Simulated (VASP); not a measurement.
OSZICAR of a VASP run on Au16W3Se6:

File OSZICAR:
```
...
  20 F= -.12655064E+03 E0= -.12654306E+03  d E =-.235187E-01
       N       E                     dE             d eps       ncg     rms          rms(c)
DAV:   1    -0.113818230376E+03   -0.11093E-01   -0.55723E+00  1380   0.526E+00    0.430E-01
DAV:   2    -0.113825314759E+03   -0.70844E-02   -0.78454E-02  1534   0.867E-01    0.239E-01
DAV:   3    -0.113826081144E+03   -0.76638E-03   -0.22810E-02  1616   0.748E-01    0.233E-01
DAV:   4    -0.113824666231E+03    0.14149E-02   -0.95907E-03  1616   0.513E-01    0.150E-01
DAV:   5    -0.113824776152E+03   -0.10992E-03   -0.27863E-03  1590   0.288E-01    0.118E-01
DAV:   6    -0.113824526125E+03    0.25003E-03   -0.18819E-03  1526   0.198E-01    0.571E-02
DAV:   7    -0.113824498808E+03    0.27316E-04   -0.36929E-04  1688   0.807E-02    0.224E-02
DAV:   8    -0.113824498778E+03    0.30785E-07   -0.13025E-04  1516   0.423E-02    0.169E-02
DAV:   9    -0.113824499173E+03   -0.39501E-06   -0.26651E-05   958   0.183E-02
  21 F= -.12655134E+03 E0= -.12654397E+03  d E =-.242149E-01
       N       E                     dE             d eps       ncg     rms          rms(c)
DAV:   1    -0.113839582756E+03   -0.15084E-01   -0.11069E+01  1404   0.741E+00    0.619E-01
DAV:   2    -0.113853437484E+03   -0.13855E-01   -0.15247E-01  1518   0.122E+00    0.392E-01
DAV:   3    -0.113854449133E+03   -0.10116E-02   -0.40028E-02  1624   0.100E+00    0.278E-01
DAV:   4    -0.113852671655E+03    0.17775E-02   -0.30934E-02  1654   0.927E-01    0.231E-01
DAV:   5    -0.113852074622E+03    0.59703E-03   -0.12398E-02  1640   0.615E-01    0.127E-01
DAV:   6    -0.113851785277E+03    0.28935E-03   -0.34782E-03  1504   0.265E-01    0.777E-02
DAV:   7    -0.113851755970E+03    0.29307E-04   -0.51264E-04  1616   0.885E-02    0.392E-02
DAV:   8    -0.113851753285E+03    0.26856E-05   -0.10229E-04  1536   0.323E-02    0.248E-02
DAV:   9    -0.113851744311E+03    0.89737E-05   -0.63864E-05  1446   0.345E-02
  22 F= -.12655687E+03 E0= -.12654991E+03  d E =-.553283E-02
       N       E                     dE             d eps       ncg     rms          rms(c)
DAV:   1    -0.113861354345E+03   -0.96011E-02   -0.19212E+01  1404   0.976E+00    0.817E-01
DAV:   2    -0.113885238912E+03   -0.23885E-01   -0.26310E-01  1510   0.158E+00    0.510E-01
DAV:   3    -0.113886424297E+03   -0.11854E-02   -0.56095E-02  1616   0.122E+00    0.350E-01
DAV:   4    -0.113884302530E+03    0.21218E-02   -0.50094E-02  1646   0.119E+00    0.310E-01
DAV:   5    -0.113882980931E+03    0.13216E-02   -0.21759E-02  1632   0.835E-01    0.162E-01
DAV:   6    -0.113882550578E+03    0.43035E-03   -0.56625E-03  1514   0.330E-01    0.945E-02
DAV:   7    -0.113882506956E+03    0.43623E-04   -0.79007E-04  1630   0.111E-01    0.519E-02
DAV:   8    -0.113882499509E+03    0.74470E-05   -0.15789E-04  1496   0.393E-02    0.333E-02
DAV:   9    -0.113882482019E+03    0.17490E-04   -0.11886E-04  1552   0.470E-02    0.200E-02
DAV:  10    -0.113882483488E+03   -0.14687E-05   -0.16799E-05   844   0.157E-02
  23 F= -.12655919E+03 E0= -.12655281E+03  d E =-.784517E-02
       N       E                     dE             d eps       ncg     rms          rms(c)
DAV:   1    -0.113891547831E+03   -0.90658E-02   -0.29629E+00  1396   0.384E+00    0.327E-01
DAV:   2    -0.113895648988E+03   -0.41012E-02   -0.44024E-02  1530   0.609E-01    0.180E-01
DAV:   3    -0.113895553644E+03    0.95345E-04   -0.23533E-03  1608   0.225E-01    0.121E-01
DAV:   4    -0.113895553690E+03   -0.46755E-07   -0.27776E-03  1640   0.275E-01    0.107E-01
DAV:   5    -0.113895594043E+03   -0.40353E-04   -0.46406E-03  2014   0.370E-01    0.637E-02
DAV:   6    -0.113895359295E+03    0.23475E-03   -0.15579E-03  1638   0.200E-01    0.252E-02
DAV:   7    -0.113895367972E+03   -0.86776E-05   -0.17547E-04  1560   0.383E-02    0.188E-02
DAV:   8    -0.113895365834E+03    0.21381E-05   -0.16368E-05   952   0.108E-02
  24 F= -.12656200E+03 E0= -.12655582E+03  d E =-.281080E-02
       N       E                     dE             d eps       ncg     rms          rms(c)
DAV:   1    -0.113901423856E+03   -0.60559E-02   -0.16538E+00  1396   0.287E+00    0.245E-01
DAV:   2    -0.113903734193E+03   -0.23103E-02   -0.24846E-02  1530   0.456E-01    0.135E-01
DAV:   3    -0.113903682383E+03    0.51810E-04   -0.12230E-03  1624   0.159E-01    0.903E-02
DAV:   4    -0.113903688109E+03   -0.57261E-05   -0.13782E-03  1640   0.193E-01    0.789E-02
DAV:   5    -0.113903734791E+03   -0.46682E-04   -0.26372E-03  1854   0.279E-01    0.496E-02
DAV:   6    -0.113903588511E+03    0.14628E-03   -0.92421E-04  1654   0.156E-01    0.181E-02
DAV:   7    -0.113903594169E+03   -0.56573E-05   -0.99803E-05  1560   0.283E-02
  25 F= -.12656271E+03 E0= -.12655669E+03  d E =-.352547E-02
       N       E                     dE             d eps       ncg     rms          rms(c)
DAV:   1    -0.113912017951E+03   -0.84294E-02   -0.48650E+00  1380   0.491E+00    0.274E-01
DAV:   2    -0.113916923301E+03   -0.49053E-02   -0.53220E-02  1560   0.746E-01    0.182E-01
DAV:   3    -0.113917002629E+03   -0.79327E-04   -0.10843E-02  1624   0.515E-01    0.172E-01
DAV:   4    -0.113916424223E+03    0.57841E-03   -0.58256E-03  1640   0.404E-01    0.106E-01
DAV:   5    -0.113916480175E+03   -0.55951E-04   -0.34172E-03  1574   0.327E-01    0.882E-02
DAV:   6    -0.113916253402E+03    0.22677E-03   -0.16705E-03  1528   0.191E-01    0.285E-02
DAV:   7    -0.113916255670E+03   -0.22681E-05   -0.24823E-04  1696   0.612E-02    0.186E-02
DAV:   8    -0.113916251011E+03    0.46591E-05   -0.10168E-04  1502   0.381E-02    0.141E-02
DAV:   9    -0.113916250028E+03    0.98354E-06   -0.15943E-05   796   0.142E-02
  26 F= -.12656372E+03 E0= -.12655789E+03  d E =-.100654E-02
       N       E                     dE             d eps       ncg     rms          rms(c)
DAV:   1    -0.113912445347E+03    0.38057E-02   -0.48118E-01  1380   0.154E+00    0.858E-02
DAV:   2    -0.113912925938E+03   -0.48059E-03   -0.51973E-03  1550   0.231E-01    0.568E-02
DAV:   3    -0.113912925495E+03    0.44308E-06   -0.92553E-04  1624   0.147E-01    0.519E-02
DAV:   4    -0.113912880851E+03    0.44644E-04   -0.53751E-04  1560   0.124E-01    0.328E-02
DAV:   5    -0.113912886382E+03   -0.55306E-05   -0.39267E-04  1374   0.109E-01    0.263E-02
DAV:   6    -0.113912865429E+03    0.20952E-04   -0.18132E-04  1518   0.640E-02    0.885E-03
DAV:   7    -0.113912866184E+03   -0.75482E-06   -0.21188E-05  1024   0.178E-02
  27 F= -.12656400E+03 E0= -.12655810E+03  d E =-.128460E-02
       N       E                     dE             d eps       ncg     rms          rms(c)
DAV:   1    -0.113918032314E+03   -0.51669E-02   -0.12518E+00  1380   0.247E+00    0.166E-01
DAV:   2    -0.113919511212E+03   -0.14789E-02   -0.15658E-02  1534   0.375E-01    0.118E-01
DAV:   3    -0.113919453662E+03    0.57550E-04   -0.62026E-04  1600   0.100E-01    0.792E-02
DAV:   4    -0.113919554786E+03   -0.10112E-03   -0.14850E-03  1750   0.211E-01    0.719E-02
DAV:   5    -0.113919436091E+03    0.11870E-03   -0.21546E-03  1848   0.245E-01    0.388E-02
DAV:   6    -0.113919391129E+03    0.44961E-04   -0.48238E-04  1640   0.109E-01    0.182E-02
DAV:   7    -0.113919395000E+03   -0.38711E-05   -0.58080E-05  1478   0.202E-02
  28 F= -.12656490E+03 E0= -.12655912E+03  d E =-.900680E-03
       N       E                     dE             d eps       ncg     rms          rms(c)
DAV:   1    -0.113921125925E+03   -0.17348E-02   -0.13408E-01  1380   0.809E-01    0.566E-02
DAV:   2    -0.113921287721E+03   -0.16180E-03   -0.17524E-03  1550   0.125E-01    0.383E-02
DAV:   3    -0.113921285738E+03    0.19827E-05   -0.11040E-04  1584   0.486E-02    0.338E-02
DAV:   4    -0.113921281169E+03    0.45688E-05   -0.41261E-05   960   0.333E-02
  29 F= -.12656494E+03 E0= -.12655919E+03  d E =-.943522E-03
       N       E                     dE             d eps       ncg     rms          rms(c)
DAV:   1    -0.113920744541E+03    0.54120E-03   -0.11243E-02  1398   0.241E-01    0.270E-02
DAV:   2    -0.113920879885E+03   -0.13534E-03   -0.16524E-03  1680   0.215E-01    0.418E-02
DAV:   3    -0.113920746672E+03    0.13321E-03   -0.11143E-03  1686   0.183E-01    0.956E-03
DAV:   4    -0.113920744606E+03    0.20653E-05   -0.44199E-05  1056   0.312E-02
  30 F= -.12656494E+03 E0= -.12655916E+03  d E =-.940184E-03
       N       E                     dE             d eps       ncg     rms          rms(c)
DAV:   1    -0.113921014869E+03   -0.26820E-03   -0.29039E-03  1404   0.120E-01    0.116E-02
DAV:   2    -0.113921018325E+03   -0.34566E-05   -0.39346E-05  1248   0.200E-02    0.483E-03
DAV:   3    -0.113921019162E+03   -0.83659E-06   -0.15834E-05   854   0.206E-02    0.382E-03
DAV:   4    -0.113921018424E+03    0.73776E-06   -0.14319E-05   840   0.209E-02
  31 F= -.12656494E+03 E0= -.12655919E+03  d E =-.941161E-03
       N       E                     dE             d eps       ncg     rms          rms(c)
DAV:   1    -0.113923233549E+03   -0.22144E-02   -0.32394E-01  1388   0.127E+00    0.998E-02
DAV:   2    -0.113923650063E+03   -0.41651E-03   -0.44037E-03  1570   0.193E-01    0.641E-02
DAV:   3    -0.113923637147E+03    0.12916E-04   -0.16855E-04  1608   0.534E-02    0.487E-02
DAV:   4    -0.113923680388E+03   -0.43241E-04   -0.53862E-04  1350   0.127E-01    0.380E-02
DAV:   5    -0.113923642547E+03    0.37841E-04   -0.80033E-04  1528   0.151E-01    0.213E-02
DAV:   6    -0.113923625033E+03    0.17514E-04   -0.16322E-04  1382   0.651E-02    0.842E-03
DAV:   7    -0.113923625707E+03   -0.67344E-06   -0.15431E-05   934   0.119E-02
  32 F= -.12656524E+03 E0= -.12655958E+03  d E =-.299359E-03
```

### Question
Which electronic solver shows in the log?

### Answer
It is blocked Davidson (ALGO = Normal, or the opening steps of other solvers). The INCAR had ALGO = Normal.

### Question
Can the final energy be trusted as converged?

### Answer
The calculation finished and met its thresholds. It stopped with EDIFF = 1E-5, NELM = 100, NSW = 70 and EDIFFG = -0.03 after 32 ionic steps (PBE GGA with D3 dispersion (Becke-Johnson damping), plane waves, VASP's PBE PAW potentials (set 64)).

The cell is a stack of two materials on one in-plane lattice.
